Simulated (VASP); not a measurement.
```
AgCrS2
1.0
    1.73551     1.00200     6.65711
   -1.73551     1.00200     6.65711
    0.00000    -2.00399     6.65711
Cr Ag S
1 1 2
Cartesian
  0.00000   0.00000   0.01974
  0.00000   0.00000   3.06652
  0.00000   0.00000  14.66188
  0.00000   0.00000   5.44650
```

The numbers are results of PBEsol GGA, VASP's PBE PAW potentials (set 64) (plane waves; VASP 6.6.1), not measurements. Numerical set-up: 400 eV cut-off, 8×8×8 Γ-centred mesh, tetrahedra with Blöchl corrections, potentials Cr_pv Ag S.

The cores are frozen, which limits the accuracy of field gradients. The run is spin-polarised with a ferromagnetic start, the only order that a cell with one Cr atom can hold; the antiferromagnetic order that AgCrS2 takes at low temperature wasn't tried.

Task: Give the principal components of the electric field gradient (V/Å²) and the asymmetry η at each nucleus.

Result: 
```csv
atom,Vxx,Vyy,Vzz,η
Cr1,-6.1,-6.1,12.2,0.00
Ag2,61.0,61.0,-122.1,0.00
S3,-9.0,-9.0,18.0,0.00
S4,-15.5,-15.5,31.0,0.00
```

The structure comes from a computed database's CrAgS2 entry (R3m); how it stands against other phases isn't given here. It was relaxed first, which changed the volume by -5 %.
